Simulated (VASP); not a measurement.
# Ba3SbP (Pm-3m) in VASP: relaxation of cell and atoms with r2SCAN

Aim: the relaxation of cell and atoms of Ba3SbP with r2SCAN.

All numbers are computed with VASP 6.6.1; they aren't measurements. Logs are shortened: lines on timing, memory, paths and dates and some standing lists are left out, and cuts for length are marked.

## 1. The cell of the first run

The structure is cubic, space group Pm-3m (No. 221). Conventional cell: a = 6.075 Å, b = 6.075 Å, c = 6.075 Å, α = 90.00°, β = 90.00°, γ = 90.00°. Sb (site symmetry m-3m) has 12 Ba at 4.30 Å and 8 P at 5.26 Å within 5.6 Å. Within 4.0 Å of P (site symmetry m-3m) lie 6 Ba at 3.04 Å. Ba (site symmetry 4/mmm) has 2 P at 3.04 Å within 4.0 Å.

## 2. Relaxation of cell and atoms, r2SCAN

POSCAR reads:

```
Ba3SbP
1.0
    6.0754345176      0.0000000000      0.0000000000
    0.0000000000      6.0754345176      0.0000000000
    0.0000000000      0.0000000000      6.0754345176
Sb P Ba
1 1 3
Direct
    0.0000000000      0.0000000000      0.0000000000
    0.5000000000      0.5000000000      0.5000000000
    0.5000000000      0.5000000000      0.0000000000
    0.0000000000      0.5000000000      0.5000000000
    0.5000000000      0.0000000000      0.5000000000
```

INCAR.step1 reads:

```
SYSTEM = Ba3SbP
ALGO     = Normal         ! electronic algorithm
EDIFF    = 1E-5           ! SCF threshold, eV
EDIFFG   = -0.005         ! ionic threshold
ENCUT    = 550            ! plane-wave cutoff, eV
GGA      = PE             ! functional
GGA_COMPAT= .FALSE.      
IBRION   = 2              ! ionic algorithm
ISIF     = 3              ! what is computed and relaxed
ISMEAR   = -1             ! smearing method
LASPH    = .TRUE.         ! aspherical terms in the spheres
LCHARG   = .FALSE.        ! write CHGCAR
LREAL    = .FALSE.        ! projectors in reciprocal space
LWAVE    = .TRUE.         ! write WAVECAR
NELM     = 120            ! most SCF steps
NELMIN   = 4            
NSW      = 100            ! ionic steps
PREC     = Accurate       ! precision mode
SIGMA    = 0.01           ! smearing width, eV
```

INCAR.step2 reads:

```
SYSTEM = Ba3SbP
ALGO     = Normal         ! electronic algorithm
EDIFF    = 1E-7           ! SCF threshold, eV
EDIFFG   = -0.03          ! ionic threshold
ENCUT    = 550            ! plane-wave cutoff, eV
GGA_COMPAT= .FALSE.      
IBRION   = 2              ! ionic algorithm
ISIF     = 3              ! what is computed and relaxed
ISMEAR   = -1             ! smearing method
ISTART   = 1            
LASPH    = .TRUE.         ! aspherical terms in the spheres
LCHARG   = .FALSE.        ! write CHGCAR
LMIXTAU  = .TRUE.       
LREAL    = .FALSE.        ! projectors in reciprocal space
LWAVE    = .FALSE.        ! write WAVECAR
METAGGA  = R2SCAN         ! meta-GGA
NELM     = 120            ! most SCF steps
NELMIN   = 4            
NSW      = 60             ! ionic steps
PREC     = Accurate       ! precision mode
SIGMA    = 0.01           ! smearing width, eV
```

KPOINTS reads:

```
k-points
0
G
  3 3 3
  0 0 0
```

Potentials or basis: VASP PAW PBE potentials, release 64 (Sb_d_GW, P, Ba_sv).

Run with:

```console
$ cat potpaw_PBE.64/Sb_d_GW/POTCAR potpaw_PBE.64/P/POTCAR potpaw_PBE.64/Ba_sv/POTCAR > POTCAR
$ cp INCAR.step1 INCAR
$ mpirun -np 1 vasp_std > vasp.out
$ cp INCAR.step2 INCAR
$ mpirun -np 1 vasp_std > vasp.out
```

OUTCAR:

```text
SYSTEM = Ba3SbP
   EDIFF = 1E-7
   EDIFFG = -0.03
   ENCUT = 550
   IBRION = 2
   ISIF = 3
   ISMEAR = -1
   ISTART = 1
   LASPH = .TRUE.
   LREAL = .FALSE.
   METAGGA = R2SCAN
   NELM = 120
   NELMIN = 4
   NSW = 60
   PREC = Accurate

 ion  position               nearest neighbor table
   1  0.000  0.000  0.000-
   2  0.500  0.500  0.500-   3 3.04   4 3.04   5 3.04   3 3.04   5 3.04   4 3.04
   3  0.500  0.500  0.000-   2 3.04   2 3.04   5 4.30   4 4.30   4 4.30   5 4.30   5 4.30   5 4.30
                             4 4.30   4 4.30
   4  0.000  0.500  0.500-   2 3.04   2 3.04   5 4.30   3 4.30   5 4.30   3 4.30   3 4.30   5 4.30
                             3 4.30   5 4.30
   5  0.500  0.000  0.500-   2 3.04   2 3.04   4 4.30   3 4.30   3 4.30   3 4.30   4 4.30   3 4.30
                             4 4.30   4 4.30

  LATTYP: Found a simple cubic cell.
 ALAT       =     6.0754345176

  Lattice vectors:

 A1 = (   6.0754345176,   0.0000000000,   0.0000000000)
 A2 = (   0.0000000000,   6.0754345176,   0.0000000000)
 A3 = (   0.0000000000,   0.0000000000,   6.0754345176)

Analysis of symmetry for initial positions (statically):
=====================================================================
 Subroutine PRICEL returns:
 Original cell was already a primitive cell.

 Routine SETGRP: Setting up the symmetry group for a
 simple cubic supercell.

 Subroutine GETGRP returns: Found 48 space group operations
 (whereof 48 operations were pure point group operations)
 out of a pool of 48 trial point group operations.

The static configuration has the point symmetry O_h .

Analysis of symmetry for dynamics (positions and initial velocities):
=====================================================================
 Subroutine PRICEL returns:
 Original cell was already a primitive cell.

 Routine SETGRP: Setting up the symmetry group for a
 simple cubic supercell.

 Subroutine GETGRP returns: Found 48 space group operations
 (whereof 48 operations were pure point group operations)
 out of a pool of 48 trial point group operations.

The dynamic configuration has the point symmetry O_h .

 Subroutine INISYM returns: Found 48 space group operations
 (whereof 48 operations are pure point group operations),
 and found     1 'primitive' translations

----------------------------------------------------------------------------------------

                                     Primitive cell

  volume of cell :     224.2498

  direct lattice vectors                    reciprocal lattice vectors
     6.075434518  0.000000000  0.000000000     0.164597281  0.000000000  0.000000000
     0.000000000  6.075434518  0.000000000     0.000000000  0.164597281  0.000000000
     0.000000000  0.000000000  6.075434518     0.000000000  0.000000000  0.164597281

  length of vectors
     6.075434518  6.075434518  6.075434518     0.164597281  0.164597281  0.164597281

  position of ions in fractional coordinates (direct lattice)
     0.000000000  0.000000000  0.000000000
     0.500000000  0.500000000  0.500000000
     0.500000000  0.500000000  0.000000000
     0.000000000  0.500000000  0.500000000
     0.500000000  0.000000000  0.500000000

  ion indices of the primitive-cell ions
   primitive index   ion index
                 1           1
                 2           2
                 3           3
                 4           4
                 5           5
[... 51 lines left out ...]
   EDIFF  = 0.1E-06   stopping-criterion for ELM
   LREAL  =      F    real-space projection
   EDIFFG = -.3E-01   stopping-criterion for IOM
   NSW    =     60    number of steps for IOM
   IBRION =      2    ionic relax: 0-MD 1-quasi-New 2-CG
   NFREE  =      1    steps in history (QN), initial steepest desc. (CG)
   ISIF   =      3    stress and relaxation
   ISYM   =      2    0-nonsym 1-usesym 2-fastsym
   POTIM  = 0.5000    time-step for ionic-motion
   TEBEG  =    0.0;   TEEND  =   0.0 temperature during run
   PSTRESS=    0.0 pullay stress
   NELECT =      50.0000    total number of electrons
   NUPDOWN=      -1.0000    fix difference up-down
   EMIN   =  10.00;   EMAX   =-10.00  energy-range for DOS
   EFERMI =   0.00;   METHOD = LEGACY
   ISMEAR =    -1;   SIGMA  =   0.01  broadening in eV -4-tet -1-fermi 0-gaus
   EFERMI_NEDOS =   21; number of points for ismear=-14 and -15
   IALGO  =     38    algorithm
   IMIX   =      4    mixing-type and parameters
     AMIX     =   0.40;   BMIX     =  1.00
     AMIX_MAG =   1.60;   BMIX_MAG =  1.00
  volume/ion in A,a.u.               =      44.85       302.66
  Fermi-wavevector in a.u.,A,eV,Ry     =   0.992706  1.875943 13.408079  0.985466
  Thomas-Fermi vector in A             =   2.124537
   LORBIT       =      0    0 simple, 1 ext, 2 COOP (PROOUT), +10 PAW based schemes
   METAGGA = R2SCAN    functional components
   LHFCALC =     F    Hartree Fock is set to
   AEXX    =    0.0000 exact exchange contribution
   IVDW    =     0    specifies the selected vdW correction
   LEPSILON=     F    determine dielectric tensor
   LRPA    =     F    only Hartree local field effects (RPA)
 conjugate gradient relaxation of ions
 non-spin polarized calculation
  energy-cutoff  :      550.00
  volume of cell :      224.25
 maximum number of plane-waves:      6619
 NGX is ok and might be reduce to    48
   NGX = 23   NGY = 23   NGZ = 23

--------------------------------------- Ionic step        1  -------------------------------------------

 number of electron      50.0000010 magnetization

 Free energy of the ion-electron system (eV)
  ---------------------------------------------------
  ext. energy  EPLUGINS =         0.00000000
  ---------------------------------------------------
  free energy    TOTEN  =      -119.13543611 eV

  energy without entropy =     -119.13543611  energy(sigma->0) =     -119.13543611

------------------------ aborting loop because EDIFF is reached ----------------------------------------

  FORCE on cell =-STRESS in cart. coord.  units (eV):
  Direction    XX          YY          ZZ          XY          YZ          ZX
  --------------------------------------------------------------------------------------
  -------------------------------------------------------------------------------------
  Total        0.6479420      0.6479420      0.6479420     -0.0000000     -0.0000000     -0.0000000
  in kB        4.6292934      4.6292934      4.6292934     -0.0000000     -0.0000000     -0.0000000
  external PRESSURE =       4.6292934 kB  Pullay stress =       0.0000000 kB

 VOLUME and BASIS-vectors are now :
 -----------------------------------------------------------------------------
  energy-cutoff  :      550.00
  volume of cell :      224.25
      direct lattice vectors                 reciprocal lattice vectors
     6.075434518  0.000000000  0.000000000     0.164597281  0.000000000  0.000000000
     0.000000000  6.075434518  0.000000000     0.000000000  0.164597281  0.000000000
     0.000000000  0.000000000  6.075434518     0.000000000  0.000000000  0.164597281

 POSITION                                       TOTAL-FORCE (eV/Angst)
 -----------------------------------------------------------------------------------
      0.00000      0.00000      0.00000         0.000000      0.000000      0.000000
      3.03772      3.03772      3.03772         0.000000      0.000000      0.000000
      3.03772      3.03772      0.00000         0.000000      0.000000      0.000000
      0.00000      3.03772      3.03772         0.000000      0.000000      0.000000
      3.03772      0.00000      3.03772         0.000000      0.000000      0.000000
 -----------------------------------------------------------------------------------
    total drift:                               -0.000000      0.000000     -0.000000

  FREE ENERGIE OF THE ION-ELECTRON SYSTEM (eV)
  ---------------------------------------------------
  free  energy   TOTEN  =      -119.1354361059 eV

  energy  without entropy=     -119.1354361059  energy(sigma->0) =     -119.13543611

--------------------------------------- Ionic step        2  -------------------------------------------

 number of electron      50.0000007 magnetization

 Free energy of the ion-electron system (eV)
  ---------------------------------------------------
  ext. energy  EPLUGINS =         0.00000000
  ---------------------------------------------------
  free energy    TOTEN  =      -119.14054208 eV

  energy without entropy =     -119.14054208  energy(sigma->0) =     -119.14054208

 E-fermi :   2.2092     XC(G=0):  -8.3136

 val. band max:        1.9127226424   @ k =   0.0000   0.0000   0.0000
 cond. band min:       2.6684935626   @ k =   0.0000   0.0000   0.0000
 fundamental gap:      0.7557709202
 Fermi energy:         2.2092283945

 k-point     1 :       0.0000    0.0000    0.0000
  band No.  band energies     occupation
      1     -27.2863      2.00000
      2     -27.2166      2.00000
      3     -27.2166      2.00000
      4     -26.3534      2.00000
      5     -26.3534      2.00000
      6     -26.3534      2.00000
[... 121 lines left out ...]
     29       4.3844      0.00000
     30       4.5814      0.00000

------------------------ aborting loop because EDIFF is reached ----------------------------------------

  FORCE on cell =-STRESS in cart. coord.  units (eV):
  Direction    XX          YY          ZZ          XY          YZ          ZX
  --------------------------------------------------------------------------------------
  -------------------------------------------------------------------------------------
  Total       -0.0986673     -0.0986673     -0.0986673     -0.0000000      0.0000000      0.0000000
  in kB       -0.6918817     -0.6918817     -0.6918817     -0.0000000      0.0000000      0.0000000
  external PRESSURE =      -0.6918817 kB  Pullay stress =       0.0000000 kB

 VOLUME and BASIS-vectors are now :
 -----------------------------------------------------------------------------
  energy-cutoff  :      550.00
  volume of cell :      228.48
      direct lattice vectors                 reciprocal lattice vectors
     6.113416243 -0.000000000 -0.000000000     0.163574663  0.000000000 -0.000000000
    -0.000000000  6.113416243 -0.000000000     0.000000000  0.163574663  0.000000000
     0.000000000 -0.000000000  6.113416243     0.000000000  0.000000000  0.163574663

 POSITION                                       TOTAL-FORCE (eV/Angst)
 -----------------------------------------------------------------------------------
      0.00000      0.00000      0.00000         0.000000      0.000000      0.000000
      3.05671      3.05671      3.05671        -0.000000      0.000000      0.000000
      3.05671      3.05671     -0.00000         0.000000     -0.000000      0.000000
      0.00000      3.05671      3.05671         0.000000     -0.000000      0.000000
      3.05671     -0.00000      3.05671         0.000000     -0.000000      0.000000
 -----------------------------------------------------------------------------------
    total drift:                               -0.000000      0.000000     -0.000000

  FREE ENERGIE OF THE ION-ELECTRON SYSTEM (eV)
  ---------------------------------------------------
  free  energy   TOTEN  =      -119.1405420799 eV

  energy  without entropy=     -119.1405420799  energy(sigma->0) =     -119.14054208

 reached required accuracy - stopping structural energy minimisation
```

Run time: 4.9 min. Hardware: 1 thread of AMD EPYC 9R45 (Zen 5), shared host; peak memory 0.35 GiB.

What came out:

```
Free energy                           : -119.1405 eV
Relaxed volume                        : 45.70 Å³/atom
Relaxed cell                          : a = 6.113 Å, b = 6.113 Å, c = 6.113 Å, α = 90.00°, β = 90.00°, γ = 90.00°
Space group after relaxing (to 0.1 Å) : Pm-3m (No. 221)
Energy gained by relaxing             : 1.0 meV/atom
Ionic steps                           : 2
Pressure after relaxing               : -0.1 GPa
Band gap on the k mesh                : 0.76 eV
```

Step by step:
```tsv
step	energy change (eV)	largest force (eV/Å)	pressure (GPa)	volume (Å³)
1	0.0000	0.0000	0.46	224.25
2	-0.0051	0.0000	-0.07	228.48
```

Final structure:
```yaml
crystal:
  lattice:
    - [6.11342, 0.00000, 0.00000]
    - [0.00000, 6.11342, 0.00000]
    - [0.00000, 0.00000, 6.11342]
  atoms:
    - { symbol: Sb, position: [0.00000, 0.00000, 0.00000] }
    - { symbol: P, position: [0.50000, 0.50000, 0.50000] }
    - { symbol: Ba, position: [0.50000, 0.50000, 0.00000] }
    - { symbol: Ba, position: [0.00000, 0.50000, 0.50000] }
    - { symbol: Ba, position: [0.50000, 0.00000, 0.50000] }
```

Levels at points of the mesh, in eV from the valence-band top:
```tsv
k point	band 22	band 23	band 24	band 25	band 26	band 27	band 28	band 29
(0.00, 0.00, 0.00)	-0.57	0.00	0.00	0.00	0.76	0.78	0.78	0.85
```

Caveat: semilocal functionals underestimate gaps, and a narrow one can read as zero; the PAW data sets were made with another functional, which shifts forces and pressure a little; spin-orbit coupling is left out, which moves the levels of the heavy elements; an odd mesh through Γ misses points on the zone boundary, where band edges can lie.
